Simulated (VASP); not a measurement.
Input for VASP

INCAR:
```
SYSTEM = Mg2Sn
PREC = Accurate
ENCUT = 400
EDIFF = 1E-6
NELM = 25
ALGO = VeryFast
LREAL = .FALSE.
LASPH = .TRUE.
ISMEAR = 0
SIGMA = 0.05
GGA = PE
LMAXMIX = 4
LWAVE = .FALSE.
LCHARG = .FALSE.
ISIF = 2
HFSCREEN = 0.2
AEXX = 0.25
LHFCALC = .TRUE.
PRECFOCK = Fast
ISYM = 3
```

**POSCAR**
```
Mg2Sn
1
    0.0000000000     3.3800000000     3.3800000000
    3.3800000000     0.0000000000     3.3800000000
    3.3800000000     3.3800000000     0.0000000000
Mg Sn
2 1
Direct
  0.2500000000   0.2500000000   0.2500000000
  0.7500000000   0.7500000000   0.7500000000
  0.0000000000   0.0000000000   0.0000000000
```

**KPOINTS**
```
Automatic mesh
0
Gamma
2 2 2
0 0 0
```

POTCAR, in this order: Mg Sn_d (PBE.64 set). Program: vasp_std.

The run wrote:

standard output:
```
 POSCAR found type information on POSCAR MgSn
 POSCAR found :  2 types and       3 ions
 Reading from existing POTCAR
 Reading from existing POTCAR
 LDA part: xc-table for (Slater+PW92), standard interpolation
 POSCAR, INCAR and KPOINTS ok, starting setup
 WAVECAR not read
 entering main loop
       N       E                     dE             d eps       ncg     rms          rms(c)
RMM:   1    -0.124312644583E+04   -0.12431E+04   -0.71260E+03    39   0.108E+03
RMM:   2    -0.125741116622E+04   -0.14285E+02   -0.21759E+03    39   0.281E+02
RMM:   3    -0.122139761392E+04    0.36014E+02   -0.43255E+02    39   0.184E+02
RMM:   4    -0.122281717461E+04   -0.14196E+01   -0.68931E+01    39   0.877E+01
RMM:   5    -0.122786132441E+04   -0.50441E+01   -0.75399E+01    39   0.570E+01
RMM:   6    -0.123904920301E+04   -0.11188E+02   -0.19996E+02    39   0.625E+01
RMM:   7    -0.124637055304E+04   -0.73214E+01   -0.50645E+02    39   0.110E+02
RMM:   8    -0.125593390718E+04   -0.95634E+01   -0.63434E+02    39   0.120E+02
RMM:   9    -0.122426627556E+04    0.31668E+02   -0.12123E+02   122   0.170E+02
RMM:  10    -0.122260136046E+04    0.16649E+01   -0.73083E+00   118   0.181E+01
RMM:  11    -0.122207280105E+04    0.52856E+00   -0.81150E-01   110   0.628E+00
RMM:  12    -0.122203900014E+04    0.33801E-01   -0.48245E-01   109   0.445E+00    0.351E+00
RMM:  13     0.673825788778E+02    0.12894E+04   -0.26286E+01   155   0.610E+01    0.431E+00
RMM:  14     0.656849617720E+02   -0.16976E+01   -0.16361E+00   102   0.112E+01    0.229E+00
RMM:  15     0.661477590057E+02    0.46280E+00   -0.57691E-01    97   0.532E+00    0.111E+00
RMM:  16     0.662917374950E+02    0.14398E+00   -0.41508E-01   110   0.390E+00    0.581E-01
RMM:  17     0.663348364594E+02    0.43099E-01   -0.40531E-01   104   0.370E+00    0.297E-01
RMM:  18     0.663463697500E+02    0.11533E-01   -0.40320E-01   109   0.360E+00    0.152E-01
RMM:  19     0.663489323419E+02    0.25626E-02   -0.40233E-01   110   0.370E+00    0.856E-02
RMM:  20     0.663476950605E+02   -0.12373E-02   -0.39878E-01   112   0.364E+00    0.523E-02
RMM:  21     0.663509444018E+02    0.32493E-02   -0.39856E-01   114   0.375E+00    0.351E-02
RMM:  22     0.663509861456E+02    0.41744E-04   -0.39531E-01   118   0.378E+00    0.235E-02
RMM:  23     0.663514764225E+02    0.49028E-03   -0.39465E-01   122   0.381E+00    0.170E-02
RMM:  24     0.663516389045E+02    0.16248E-03   -0.39337E-01   125   0.383E+00    0.135E-02
RMM:  25     0.663526426300E+02    0.10037E-02   -0.39183E-01   127   0.387E+00

 -----------------------------------------------------------------------------
|                                                                             |
|           W    W    AA    RRRRR   N    N  II  N    N   GGGG   !!!           |
|           W    W   A  A   R    R  NN   N  II  NN   N  G    G  !!!           |
|           W    W  A    A  R    R  N N  N  II  N N  N  G       !!!           |
|           W WW W  AAAAAA  RRRRR   N  N N  II  N  N N  G  GGG   !            |
|           WW  WW  A    A  R   R   N   NN  II  N   NN  G    G                |
|           W    W  A    A  R    R  N    N  II  N    N   GGGG   !!!           |
|                                                                             |
|     The electronic self-consistency was not achieved in the given           |
|     number of steps (NELM). The forces and other quantities evaluated       |
|     might not be reliable so examine the results carefully. If you find     |
|     spurious results, we suggest increasing NELM, if you were close to      |
|     convergence or switching to a different ALGO or adjusting the           |
|     density mixing parameters otherwise.                                    |
|                                                                             |
 -----------------------------------------------------------------------------

   1 F= 0.66352643E+02 E0= 0.66356140E+02  d E =-.699572E-02
```

### OUTCAR
```
------------------------ aborting loop EDIFF was not reached (unconverged)  ----------------------------
  FORCE on cell =-STRESS in cart. coord.  units (eV):
  Direction    XX          YY          ZZ          XY          YZ          ZX
  --------------------------------------------------------------------------------------
  Total     -118.9224233   -118.9224233   -118.9224233      0.0000000      0.0000000     -0.0000000
  in kB    -2467.1425094  -2467.1425094  -2467.1425094      0.0000000      0.0000000     -0.0000000
  external PRESSURE =   -2467.1425094 kB  Pullay stress =       0.0000000 kB
  volume of cell :       77.23
      direct lattice vectors                 reciprocal lattice vectors
     0.000000000  3.380000000  3.380000000    -0.147928994  0.147928994  0.147928994
     3.380000000  0.000000000  3.380000000     0.147928994 -0.147928994  0.147928994
     3.380000000  3.380000000  0.000000000     0.147928994  0.147928994 -0.147928994
  FREE ENERGIE OF THE ION-ELECTRON SYSTEM (eV)
  ---------------------------------------------------
  free  energy   TOTEN  =        66.3526426300 eV

  energy  without entropy=       66.3596383479  energy(sigma->0) =       66.35614049

  exchange ACFDT corr.  =        -0.02582086  see jH, gK, PRB 81, 115126
```
(Selected blocks of OUTCAR.)

Q: From input and log, find the fault in this run and mend it.

A: The cause: a hybrid functional was run with ALGO = VeryFast. Convergence was not reached. Against the sound run, the energy per atom (σ→0) rises by 24.206 eV/atom; the pressure drops by 247.39 GPa; the band gap falls by 0.29 eV. To mend it, set ALGO = Normal.

The mended run (HSE06 screened hybrid, plane waves, VASP's PBE PAW potentials (set 64)) converges, and its OSZICAR ends with
```
   1 F= -.62630386E+01 E0= -.62630354E+01  d E =-.623523E-05
```

The compound is Mg2Sn in the antifluorite structure. The cell was not relaxed at this level.
